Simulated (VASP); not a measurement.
Calculation: PBEsol GGA, VASP's PBE PAW potentials (set 64) (plane waves; VASP).

VASP input:

### KPOINTS
```
kpoints
0
Gamma
 5 5 6
```

### INCAR
```
ALGO = Normal
EDIFF = 1E-6
ENCUT = 400
GGA = PS
ISIF = 2
ISMEAR = -1
ISPIN = 2
LASPH = .TRUE.
LCHARG = .FALSE.
LMAXMIX = 6
LORBIT = 11
LREAL = .FALSE.
LWAVE = .FALSE.
NELM = 100
PREC = Accurate
SIGMA = 0.01
SYSTEM = PmF3
```

**POSCAR**
```
PmF3
3.1865240
 -0.5713944097   0.5713944097   1.0000000000
  0.5713944097  -0.5713944097   1.0000000000
  0.5713944097   0.5713944097  -1.0000000000
Pm F
1 3
Cartesian
 -0.0022838635   0.0023444313  -0.0079690000
 -0.0004845425   0.5736994148   0.5066320000
  0.5668501100  -0.0033226585   0.4969590000
  0.0073115629  -0.0013267778   1.0043800000
```

POTCAR, in this order: Pm F (PBE.64 set). Program: vasp_std. The INCAR's line for the spin-polarised start is left out here.

At this cut-off the stress carries a Pulay error, which pulls relaxed volumes low. The run has a spin-polarised start. Other spin orders were not tried in this run.

Task: Predict the energy per atom (σ→0), cell moment, pressure, largest force.

Result: 
| Quantity | Result |
|---|---|
| energy per atom (σ→0) | -7.253 eV/atom |
| cell moment | 4.00 μB |
| pressure | -5.77 GPa |
| largest force | 0.241 eV/Å |

OSZICAR:
```
...
DAV:  28    -0.290106554495E+02    0.26851E-05   -0.33505E-05  4000   0.243E-02    0.516E-03
DAV:  29    -0.290106497278E+02    0.57217E-05   -0.10184E-04  6096   0.380E-02    0.917E-03
DAV:  30    -0.290106501792E+02   -0.45134E-06   -0.63457E-05  3872   0.291E-02    0.829E-03
DAV:  31    -0.290106524977E+02   -0.23185E-05   -0.24890E-05  3904   0.194E-02    0.569E-03
DAV:  32    -0.290106536348E+02   -0.11371E-05   -0.11602E-05  3936   0.139E-02    0.385E-03
DAV:  33    -0.290106539482E+02   -0.31339E-06   -0.10243E-05  4112   0.124E-02    0.331E-03
DAV:  34    -0.290106543822E+02   -0.43401E-06   -0.47441E-06  3984   0.920E-03
   1 F= -.29010654E+02 E0= -.29010654E+02  d E =-.448467E-11  mag=     4.0000
```

The structure comes from a computed database's PmF3 entry; how it stands against other phases isn't given here. The entry's lattice vectors were scaled by 0.98, the cell was not relaxed at this level, and atoms are displaced from their ideal sites.
